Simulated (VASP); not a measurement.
## LaBi in VASP 6.6.1, single-point calculation

INCAR

```
ISMEAR = -1
ENCUT = 520
NBANDS = 20
SIGMA = 0.02
ISIF = 2
LASPH = .TRUE.
IBRION = -1
NELM = 120
NSW = 0
PREC = Accurate
LREAL = .FALSE.
EDIFF = 1E-7
LWAVE = .FALSE.
GGA = PE
LCHARG = .FALSE.
```

KPOINTS

```
KPOINTS created by Atomic Simulation Environment
0
Gamma
8 8 8
0 0 0
```

POSCAR

```
La Bi
 1.0000000000000000
    -0.0000000000000000    3.3299842441066998    3.3299842441066998
     3.3299842441066998   -0.0000000000000000    3.3299842441066998
     3.3299842441066998    3.3299842441066998   -0.0000000000000000
 La  Bi
   1   1
Cartesian
  0.0000000000000000  0.0000000000000000  0.0000000000000000
  3.3299842441066994  3.3299842441066994  3.3299842441066994
```

The recommended PBE PAW datasets give the neutral cell 26 valence electrons.

Command

```
mpirun -np 1 vasp_std
```

**Question.** Predict the outcome of this run.

**Answer.** It converged. Results: gap between bands v and c on the k mesh -0.40 eV (bands overlap: a metal); least direct gap on the k mesh 0.14 eV; pressure -0.1 GPa. Band v is the last that the valence electrons fill when counted band by band, and c is the next.

OSZICAR

```
N       E                     dE             d eps       ncg     rms          rms(c)
DAV:   1     0.271333980742E+03    0.27133E+03   -0.11402E+04  1176   0.178E+03
DAV:   2     0.220551937619E+02   -0.24928E+03   -0.23859E+03  1416   0.337E+02
DAV:   3    -0.858791186371E+01   -0.30643E+02   -0.30040E+02  1372   0.160E+02
DAV:   4    -0.108682115210E+02   -0.22803E+01   -0.22524E+01  2140   0.393E+01
DAV:   5    -0.109410681761E+02   -0.72857E-01   -0.72819E-01  1768   0.531E+00    0.274E+00
DAV:   6    -0.109043003867E+02    0.36768E-01   -0.13364E-01  2196   0.259E+00    0.161E+00
DAV:   7    -0.109080771801E+02   -0.37768E-02   -0.11106E-01  1828   0.293E+00    0.487E-01
DAV:   8    -0.109116024440E+02   -0.35253E-02   -0.77957E-03  2016   0.662E-01    0.257E-01
DAV:   9    -0.109117103532E+02   -0.10791E-03   -0.18642E-03  1920   0.414E-01    0.481E-02
DAV:  10    -0.109116846442E+02    0.25709E-04   -0.22346E-04  1984   0.137E-01    0.158E-02
DAV:  11    -0.109116892637E+02   -0.46195E-05   -0.17090E-05  1928   0.322E-02    0.505E-03
DAV:  12    -0.109116898801E+02   -0.61642E-06   -0.22055E-06  2068   0.109E-02    0.179E-03
DAV:  13    -0.109116898383E+02    0.41840E-07   -0.20551E-07  1584   0.461E-03
   1 F= -.10911690E+02 E0= -.10911279E+02  d E =-.821086E-03
```

On sound settings PBE gives a gap of -0.40 eV on its mesh and a pressure of 0.0 GPa for the intended cell.

Cost: the VASP run behind this (2 atoms in its input) took 19 s (wall time) on one MPI rank of Intel Xeon 6975P-C. The host was shared with other jobs.
